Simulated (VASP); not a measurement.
# Hf16BiO31 (a cell with a defect) (Bi_O) in VASP: single point with LDA

Aim: the single point of Hf16BiO31 (a cell with a defect) (Bi_O) with LDA.

Program: VASP 6.6.1. These are calculated values, not measurements. Logs are shortened: lines on timing, memory, paths and dates and some standing lists are left out, and cuts for length are marked.

## (1) The cell of the first run

The cell holds a defect, 48 atoms: a = 8.828 Å, b = 8.828 Å, c = 8.828 Å, α = 107.36°, β = 110.73°, γ = 110.34°.

## (2) Single point, LDA

The input, INCAR:

```
SYSTEM = Hf16BiO31
PREC = Accurate
ENCUT = 520
EDIFF = 1E-6
ISMEAR = -1
SIGMA = 0.01
LREAL = Auto
LASPH = .True.
NELM = 100
ALGO = Normal
ISIF = 2
LWAVE = .False.
LCHARG = .False.
GGA = CA
NELECT = 362.0
NBANDS = 210
```

The input, KPOINTS:

```
Automatic mesh
0
Gamma
  1 1 1
  0 0 0
```

The input, POSCAR:

```
Hf16BiO31
1.0
   -5.2282883000      5.0172763000      5.0415716000
    5.2282883000     -5.0172763000      5.0415716000
    5.2282883000      5.0172763000     -5.0415716000
Hf O Bi
16 31 1
Direct
    0.2495606518      0.1388522598      0.1389880568
    0.2542193253      0.6423213948      0.6556896501
    0.7571796726      0.1462012853      0.6510468690
    0.7484013323      0.6356058804      0.1400310533
    0.2284167298      0.3384230554      0.8405135776
    0.2435803442      0.8615867511      0.3589647655
    0.7431487763      0.3674139696      0.3659027962
    0.7253244982      0.8817026742      0.8480812047
    0.4455800360      0.3593455362      0.6130794121
    0.5042125231      0.9059002054      0.1433902086
    0.9842856964      0.3904957767      0.1429949802
    0.9788382703      0.8797490263      0.6297175983
   -0.0075075048      0.0906390013      0.3610550022
    0.0749516760      0.6062119539      0.9208442678
    0.4994783981      0.1094317164      0.8693983029
    0.5071190847      0.6078453582      0.3703148274
    0.0803695229      0.2366282421      0.2208546925
    0.1498191513      0.7892496383      0.7543230360
    0.5676007118      0.2241547120      0.7033397030
    0.6025418813      0.7543503468      0.2287548681
    0.2612230135      0.1155934242      0.7691652609
    0.2695124667      0.6240208134      0.2749892543
    0.7719297399      0.1309532643      0.2807209649
    0.0158734519      0.5024541379      0.4045646561
    0.0163946667      1.0202623940      0.8946848656
    0.5103764731      0.4753391915      0.8893068971
    0.5246095818      1.0112107324      0.3993487992
    0.3514225658      0.3780269634      0.1005666724
    0.3545172637      0.8731260845      0.6033702707
    0.8954167332      0.3652822919      0.6184168675
    0.8275289113      0.8646767216      0.0901727787
    0.4800090372      0.1404882289      0.1169031059
    0.4631328075      0.6301120965      0.6153064609
    0.9653066438      0.1057892290      0.5998103472
    0.9815666120      0.6304109218      0.1156689863
    0.0320724305      0.3634894885      0.9179393447
    0.0158971430      0.8685543407      0.3992423553
    0.4799469673      0.3640863053      0.3845028052
    0.5203770603      0.8917860173      0.9090825151
    0.2438941217      0.1005127482      0.3701743739
    0.2995481739      0.6173903803      0.9020232162
    0.7644953693      0.1353727655      0.8941808784
    0.7544525948      0.6120398543      0.3698451873
    0.2012590674      0.3538559576      0.5887934439
    0.2400153144      0.8736614818      0.1071408792
    0.7244276125      0.3684232898      0.0995194840
    0.7024096560      0.8778888031      0.5906678523
    0.7909135435      0.6121459599      0.7144349464
```

Potentials or basis: VASP PAW LDA potentials, release 64 (Hf_pv, O, Bi_d).

Started as:

```console
$ cat potpaw_LDA.64/Hf_pv/POTCAR potpaw_LDA.64/O/POTCAR potpaw_LDA.64/Bi_d/POTCAR > POTCAR
$ mpirun -np 1 vasp_gam > vasp.out
```

OUTCAR:

```text
SYSTEM = Hf16BiO31
   PREC = Accurate
   ENCUT = 520
   EDIFF = 1E-6
   ISMEAR = -1
   LREAL = Auto
   LASPH = .True.
   NELM = 100
   ISIF = 2
   GGA = CA
   NELECT = 362.0

 ion  position               nearest neighbor table
   1  0.250  0.139  0.139-  25 2.00  38 2.07  32 2.11  28 2.17  40 2.18  17 2.19  45 2.24  16 3.41
                             9 3.46  13 3.49   7 3.52  10 3.53   6 3.55   5 3.57  12 3.69   8 3.74
   2  0.254  0.642  0.656-  18 2.00  33 2.03  24 2.03  41 2.16  29 2.18  39 2.26  44 2.27  14 3.29
                             8 3.38  15 3.39   9 3.47   5 3.52  10 3.54   7 3.65   6 3.69  11 3.71
   3  0.757  0.146  0.651-  27 2.02  30 2.06  47 2.10  19 2.16  42 2.16  34 2.16  36 2.27   8 3.30
                             5 3.38  14 3.41  15 3.46  12 3.55  11 3.57   7 3.61   6 3.67  10 3.68
   4  0.748  0.636  0.140-  26 2.02  43 2.08  20 2.13  31 2.13  35 2.16  46 2.20  37 2.24  13 3.30
                            16 3.42  11 3.49   7 3.52   6 3.53  12 3.55   5 3.72  10 3.73   9 3.82
   5  0.228  0.338  0.841-  28 2.02  21 2.03  36 2.13  41 2.15  26 2.16  34 2.17  44 2.20  14 3.14
                             9 3.23  12 3.33   3 3.38  13 3.48   2 3.52   1 3.57  15 3.62   4 3.72
   6  0.244  0.862  0.359-  29 1.98  40 2.08  22 2.13  35 2.17  37 2.18  27 2.20  45 2.25  14 3.26
                            11 3.42  10 3.46  13 3.48   4 3.53   1 3.55   9 3.65   3 3.67   2 3.69
   7  0.743  0.367  0.366-  43 2.12  24 2.12  23 2.13  30 2.17  32 2.18  46 2.30  38 2.38  48 2.97
                            10 3.35  11 3.37  16 3.45   1 3.52   4 3.52  15 3.60   3 3.61   2 3.65
   8  0.725  0.882  0.848-  42 2.03  31 2.08  39 2.08  47 2.20  33 2.20  25 2.24  48 2.67   3 3.30
                            15 3.30   2 3.38  12 3.43  16 3.50  11 3.72  13 3.73   1 3.74  10 3.77
   9  0.446  0.359  0.613-  19 2.02  44 2.07  26 2.11  40 2.13  38 2.15  33 2.33  48 2.69   5 3.23
                            13 3.24   1 3.46   2 3.47  16 3.54  15 3.63   6 3.65   8 3.80   3 3.81
  10  0.504  0.906  0.143-  20 2.01  23 2.07  27 2.08  39 2.09  45 2.14  32 2.22  41 2.26  14 3.14
                             7 3.35  15 3.41   6 3.46  13 3.51   1 3.53   2 3.54   3 3.68   4 3.73
  11  0.984  0.390  0.143-  17 2.00  24 2.09  46 2.11  36 2.14  42 2.16  22 2.20  35 2.21  14 3.22
                             7 3.37   6 3.42  15 3.47   4 3.49   3 3.57   2 3.71  13 3.71   8 3.72
  12  0.979  0.880  0.630-  18 2.08  34 2.13  25 2.13  37 2.15  21 2.18  43 2.25  47 2.33  48 2.85
                             5 3.33  16 3.37   8 3.43  13 3.43   3 3.55   4 3.55   1 3.69  15 3.71
  13  0.992  0.091  0.361-  23 2.02  44 2.11  31 2.12  37 2.15  40 2.16  34 2.17  17 2.18   9 3.24
                             4 3.30  12 3.43   5 3.48   6 3.48   1 3.49  10 3.51  11 3.71   8 3.73
  14  0.075  0.606  0.921-  45 2.00  41 2.02  36 2.03  35 2.14  30 2.33  48 2.55  18 2.56  22 2.91
                             5 3.14  10 3.14  11 3.22   6 3.26   2 3.29   3 3.41
  15  0.499  0.109  0.869-  21 2.00  39 2.11  46 2.12  29 2.14  19 2.15  42 2.19  32 2.20   8 3.30
                             2 3.39  10 3.41   3 3.46  11 3.47   7 3.60   5 3.62   9 3.63   6 3.70
  16  0.507  0.608  0.370-  22 2.04  47 2.11  38 2.13  28 2.13  43 2.17  20 2.21  33 2.29  48 3.16
                            12 3.37   1 3.41   4 3.42   7 3.45   8 3.50   9 3.54  11 3.74   6 3.75
  17  0.080  0.237  0.221-  11 2.00  13 2.18   1 2.19
  18  0.150  0.789  0.754-   2 2.00  12 2.08  14 2.56  48 2.84
  19  0.568  0.224  0.703-   9 2.02  15 2.15   3 2.16
  20  0.603  0.754  0.229-  10 2.01   4 2.13  16 2.21
  21  0.261  0.116  0.769-  15 2.00   5 2.03  12 2.18
  22  0.270  0.624  0.275-  16 2.04   6 2.13  11 2.20  14 2.91
  23  0.772  0.131  0.281-  13 2.02  10 2.07   7 2.13
  24  0.016  0.502  0.405-   2 2.03  11 2.09   7 2.12
  25  0.016  0.020  0.895-   1 2.00  12 2.13   8 2.24
  26  0.510  0.475  0.889-   4 2.02   9 2.11   5 2.16
  27  0.525  0.011  0.399-   3 2.02  10 2.08   6 2.20
  28  0.351  0.378  0.101-   5 2.02  16 2.13   1 2.17
  29  0.355  0.873  0.603-   6 1.98  15 2.14   2 2.18
[... 4 lines left out ...]
  34  0.965  0.106  0.600-  12 2.13   3 2.16   5 2.17  13 2.17
  35  0.982  0.630  0.116-  14 2.14   4 2.16   6 2.17  11 2.21
  36  0.032  0.363  0.918-  14 2.03   5 2.13  11 2.14   3 2.27
  37  0.016  0.869  0.399-  13 2.15  12 2.15   6 2.18   4 2.24
  38  0.480  0.364  0.385-   1 2.07  16 2.13   9 2.15   7 2.38  48 2.68
  39  0.520  0.892  0.909-   8 2.08  10 2.09  15 2.11   2 2.26
  40  0.244  0.101  0.370-   6 2.08   9 2.13  13 2.16   1 2.18
  41  0.300  0.617  0.902-  14 2.02   5 2.15   2 2.16  10 2.26
  42  0.764  0.135  0.894-   8 2.03   3 2.16  11 2.16  15 2.19
  43  0.754  0.612  0.370-   4 2.08   7 2.12  16 2.17  12 2.25  48 2.94
  44  0.201  0.354  0.589-   9 2.07  13 2.11   5 2.20   2 2.27
  45  0.240  0.874  0.107-  14 2.00  10 2.14   1 2.24   6 2.25
  46  0.724  0.368  0.100-  11 2.11  15 2.12   4 2.20   7 2.30
  47  0.702  0.878  0.591-   3 2.10  16 2.11   8 2.20  12 2.33
  48  0.791  0.612  0.714-  14 2.55   8 2.67  30 2.68  38 2.68   9 2.69  33 2.79  18 2.84  12 2.85
                            43 2.94   7 2.97  16 3.16   4 3.86   3 3.87

  LATTYP: Found a body centered orthorhombic cell.
 ALAT       =    10.0345526000
 B/A-ratio  =     1.0048423285
 C/A-ratio  =     1.0420570818

  Lattice vectors:

 A1 = (  -5.2282883000,  -5.0172763000,  -5.0415716000)
 A2 = (  -5.2282883000,   5.0172763000,   5.0415716000)
 A3 = (   5.2282883000,   5.0172763000,  -5.0415716000)

[... 160 lines left out ...]
     0.095633594  0.099655664  0.000000000    -0.000000000  0.000000000  1.000000000

  Length of vectors
     0.140595220  0.137773542  0.138119642

  Shift w.r.t. Gamma in fractional coordinates (k-lattice)
     0.000000000  0.000000000  0.000000000

 Subroutine IBZKPT returns following result:
 ===========================================

 Found      1 irreducible k-points:

 Following reciprocal coordinates:
            Coordinates               Weight
  0.000000  0.000000  0.000000      1.000000
   k-points           NKPTS =      1   k-points in BZ     NKDIM =      1   number of bands    NBANDS=    210
   number of dos      NEDOS =    301   number of ions     NIONS =     48
   total plane-waves  NPLWV = 343000
   dimension x,y,z NGX =    70 NGY =   70 NGZ =   70
   dimension x,y,z NGXF=   140 NGYF=  140 NGZF=  140
   ions per type =              16  31   1
   NGX,Y,Z   is equivalent  to a cutoff of  13.18, 13.18, 13.18 a.u.
   NGXF,Y,Z  is equivalent  to a cutoff of  26.37, 26.37, 26.37 a.u.
 SYSTEM =  Hf16BiO31
   PREC   = accura    normal or accurate (medium, high low for compatibility)
   ISTART =      0    job   : 0-new  1-cont  2-samecut
   ICHARG =      2    charge: 1-file 2-atom 10-const
   ISPIN  =      1    spin polarized calculation?
   LNONCOLLINEAR =      F non collinear calculations
   LSORBIT =      F    spin-orbit coupling
   LASPH  =      T    aspherical Exc in radial PAW
   ENCUT  =  520.0 eV  38.22 Ry    6.18 a.u.  16.41 16.41 16.41*2*pi/ulx,y,z
   NELM   =    100;   NELMIN=  2; NELMDL= -5     # of ELM steps
   EDIFF  = 0.1E-05   stopping-criterion for ELM
   LREAL  =      T    real-space projection
   EDIFFG = 0.1E-04   stopping-criterion for IOM
   NSW    =      0    number of steps for IOM
   IBRION =     -1    ionic relax: 0-MD 1-quasi-New 2-CG
   NFREE  =      0    steps in history (QN), initial steepest desc. (CG)
   ISIF   =      2    stress and relaxation
   ISYM   =      2    0-nonsym 1-usesym 2-fastsym
   POTIM  = 0.5000    time-step for ionic-motion
   TEBEG  =    0.0;   TEEND  =   0.0 temperature during run
   PSTRESS=    0.0 pullay stress
   NELECT =     362.0000    total number of electrons
   NUPDOWN=      -1.0000    fix difference up-down
   EMIN   =  10.00;   EMAX   =-10.00  energy-range for DOS
   EFERMI =   0.00;   METHOD = LEGACY
   ISMEAR =    -1;   SIGMA  =   0.01  broadening in eV -4-tet -1-fermi 0-gaus
   EFERMI_NEDOS =   21; number of points for ismear=-14 and -15
   IALGO  =     38    algorithm
   IMIX   =      4    mixing-type and parameters
     AMIX     =   0.40;   BMIX     =  1.00
     AMIX_MAG =   1.60;   BMIX_MAG =  1.00
  volume/ion in A,a.u.               =      11.02        74.37
  Fermi-wavevector in a.u.,A,eV,Ry     =   1.442646  2.726206 28.316830  2.081228
  Thomas-Fermi vector in A             =   2.561143
   LORBIT       =      0    0 simple, 1 ext, 2 COOP (PROOUT), +10 PAW based schemes
   GGA     = CA    functional components
   LHFCALC =     F    Hartree Fock is set to
   AEXX    =    0.0000 exact exchange contribution
   IVDW    =     0    specifies the selected vdW correction
   LEPSILON=     F    determine dielectric tensor
   LRPA    =     F    only Hartree local field effects (RPA)
 non-spin polarized calculation
  energy-cutoff  :      520.00
  volume of cell :      529.00
 maximum number of plane-waves:      7110
 NGX is ok and might be reduce to    70
   NGX = 33   NGY = 33   NGZ = 33

 number of electron     362.0000008 magnetization

 Free energy of the ion-electron system (eV)
  ---------------------------------------------------
  ext. energy  EPLUGINS =         0.00000000
  ---------------------------------------------------
  free energy    TOTEN  =      -510.48578518 eV

  energy without entropy =     -510.48578518  energy(sigma->0) =     -510.48578518

 E-fermi :   6.5735     XC(G=0): -12.4144

 val. band max:        6.2969860273   @ k =   0.0000   0.0000   0.0000
 cond. band min:       7.9722217536   @ k =   0.0000   0.0000   0.0000
 fundamental gap:      1.6752357263
 Fermi energy:         6.5735007539

 k-point     1 :       0.0000    0.0000    0.0000
  band No.  band energies     occupation
      1     -25.5791      2.00000
      2     -25.5515      2.00000
      3     -25.5188      2.00000
      4     -25.4925      2.00000
      5     -25.4697      2.00000
      6     -25.4573      2.00000
[... 185 lines left out ...]
    192       8.9362      0.00000
    193       8.9594      0.00000
 [bands above 193 left out]

------------------------ aborting loop because EDIFF is reached ----------------------------------------

  FORCE on cell =-STRESS in cart. coord.  units (eV):
  Direction    XX          YY          ZZ          XY          YZ          ZX
  --------------------------------------------------------------------------------------
  -------------------------------------------------------------------------------------
  Total        5.1587654     11.9132985      6.2707005    -11.6312742      5.9702120      2.4936390
  in kB       15.6243834     36.0818778     18.9921076    -35.2277091     18.0820166      7.5524992
  external PRESSURE =      23.5661229 kB  Pullay stress =       0.0000000 kB

 VOLUME and BASIS-vectors are now :
 -----------------------------------------------------------------------------
  energy-cutoff  :      520.00
  volume of cell :      529.00
      direct lattice vectors                 reciprocal lattice vectors
    -5.228288300  5.017276300  5.041571600     0.000000000  0.099655664  0.099175424
     5.228288300 -5.017276300  5.041571600     0.095633594  0.000000000  0.099175424
     5.228288300  5.017276300 -5.041571600     0.095633594  0.099655664  0.000000000

 POSITION                                       TOTAL-FORCE (eV/Angst)
 -----------------------------------------------------------------------------------
      0.14785      1.25280      1.25749         0.139354      0.071078      0.131586
      5.45724      1.34256      1.21427         0.088011      0.027988      0.118733
      0.20949      6.33193      1.27216        -0.061413      0.049446     -0.004757
      0.14240      1.26850      6.27159         0.120074      0.065090     -0.026860
      4.96959      3.66516     -1.37975        -0.054399      0.048400      0.022983
      5.10789     -1.29968      3.76203        -0.025863     -0.031731      0.035933
[... 40 lines left out ...]
      4.00564      2.08312      4.98929         0.021073      0.067050     -0.029153
      2.80062      4.48144      3.47175        -0.015209     -0.017296      0.046322
 -----------------------------------------------------------------------------------
    total drift:                               -0.005159     -0.008177      0.009730

  FREE ENERGIE OF THE ION-ELECTRON SYSTEM (eV)
  ---------------------------------------------------
  free  energy   TOTEN  =      -510.4857851822 eV

  energy  without entropy=     -510.4857851822  energy(sigma->0) =     -510.48578518
```

It took 2.7 min on 1 thread of Intel Xeon 6975P-C (Granite Rapids), shared host; peak memory 0.5 GiB.

Results:

* Free energy: -510.4858 eV
* Largest force: 0.252 eV/Å

Forces on the atoms (eV/Å):
```
Hf   0.139  0.071  0.132
Hf   0.088  0.028  0.119
Hf  -0.061  0.049 -0.005
Hf   0.120  0.065 -0.027
Hf  -0.054  0.048  0.023
Hf  -0.026 -0.032  0.036
Hf  -0.198 -0.049  0.147
Hf   0.130 -0.137  0.060
Hf  -0.006 -0.052 -0.113
Hf   0.086  0.013  0.094
Hf   0.020 -0.026  0.000
Hf   0.099 -0.008  0.210
Hf  -0.029  0.002  0.077
Hf  -0.016  0.158  0.049
Hf  -0.094  0.017  0.033
Hf  -0.104 -0.042  0.058
O   -0.016 -0.075 -0.028
O   -0.183 -0.111 -0.009
O   -0.014 -0.036 -0.033
O   -0.053 -0.068 -0.007
O    0.097  0.046 -0.018
O    0.062  0.042 -0.029
O    0.027  0.052 -0.109
O   -0.065  0.037 -0.060
O   -0.095  0.115 -0.054
O   -0.038  0.018 -0.028
O   -0.077  0.074 -0.022
O    0.031 -0.057 -0.070
O    0.061 -0.080 -0.041
O    0.073 -0.052 -0.182
O    0.081 -0.004 -0.052
O   -0.001  0.051 -0.028
O    0.103  0.022 -0.030
O    0.004  0.096 -0.004
O   -0.025  0.118  0.009
O    0.045 -0.113  0.101
O    0.027 -0.092  0.015
O    0.026 -0.099 -0.017
O    0.014 -0.055  0.047
O    0.031 -0.018 -0.022
O    0.055 -0.171 -0.127
O   -0.049 -0.046 -0.045
O    0.008 -0.050 -0.039
O   -0.084  0.137 -0.017
O   -0.103  0.106 -0.043
O   -0.042  0.056  0.033
O    0.021  0.067 -0.029
Bi  -0.015 -0.017  0.046
```

Caveat: the k points lie up to 0.88 Å⁻¹ apart; the cell carries a net charge on a neutralising background, which shifts energy and pressure; the cell is charged against a uniform background, so pressure and absolute levels hang on convention; spin-orbit coupling is left out, which moves the levels of the heavy elements.
